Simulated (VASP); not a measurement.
Shape and ions are relaxed at each volume.

Input:

```xyz
6
Lattice="4.5262 0.0000 0.0000 0.0000 4.5262 0.0000 0.0000 0.0000 3.1821" Properties=species:S:1:pos:R:3 pbc="T T T"
Ir     0.0000     4.5262     0.0000
Ir     2.2631     2.2631     1.5911
O      1.3960     1.3960     0.0000
O      3.6590     0.8671     1.5911
O      0.8671     3.6590     1.5911
O      3.1302     3.1302     0.0000
```

All values below come from PBE GGA with D3 dispersion (zero damping), VASP's PBE PAW potentials (set 64) (plane waves; VASP 6.6.1). Numerical set-up: 520 eV cut-off, 7×7×10 Γ-centred mesh, first-order Methfessel-Paxton smearing of 0.10 eV, potentials Ir O.

Question: Give the energy at these volumes per atom, relative to the lowest: 10.20, 10.53, 10.85, 11.18, 11.50 Å³.

Answer: 38.7, 9.5, 0.0, 7.2, 28.4 meV/atom. A third-order Birch-Murnaghan fit gives B0 = 271 GPa and B0′ = 4.7.

The compound is IrO2 in the rutile structure. It was relaxed first.
